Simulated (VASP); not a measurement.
The run uses RPBE GGA with VASP's PBE PAW potentials (set 64) (plane waves; VASP 6.6.1).

VASP input:

**KPOINTS**
```
Automatic mesh
0
Gamma
10 10 10
```

File POSCAR:
```
As
4.0687040
  0.8820260702  -0.4712006575   0.0000000000
  0.8820260702   0.4712006575   0.0000000000
  0.6518736679   0.0000000000   0.7812330413
As
2
Cart
  0.5484151585  -0.0000000000   0.1773399004
  1.8757470093  -0.0000000000   0.6038931409
```

**INCAR**
```
SYSTEM = As
PREC = Accurate
ENCUT = 400
EDIFF = 1E-6
NELM = 100
ALGO = Normal
LREAL = .FALSE.
LASPH = .TRUE.
ISMEAR = 1
SIGMA = 0.1
GGA = RP
LMAXMIX = 4
LWAVE = .FALSE.
LCHARG = .FALSE.
ISIF = 2
```

POTCAR, in this order: As (PBE.64 set). Program: vasp_std.

### Question
What will the output report for the number of irreducible k-points (NKPTS), number of bands (NBANDS), largest plane-wave count, number of space-group operations, FFT grid (NGX, NGY, NGZ)?

### Answer

| Property | Result |
|---|---|
| number of irreducible k-points (NKPTS) | 282 |
| number of bands (NBANDS) | 9 |
| largest plane-wave count | 807 |
| number of space-group operations | 4 |
| FFT grid (NGX, NGY, NGZ) | 28 × 28 × 28 |

The crystal is As in a distorted a7 structure: the cell is strained and an atom displaced, which lowers the symmetry from R-3m to C2/m. The cell was not relaxed at this level. The run is one of a series of settings (GGA = RP against the base run), some of them coarse on purpose.
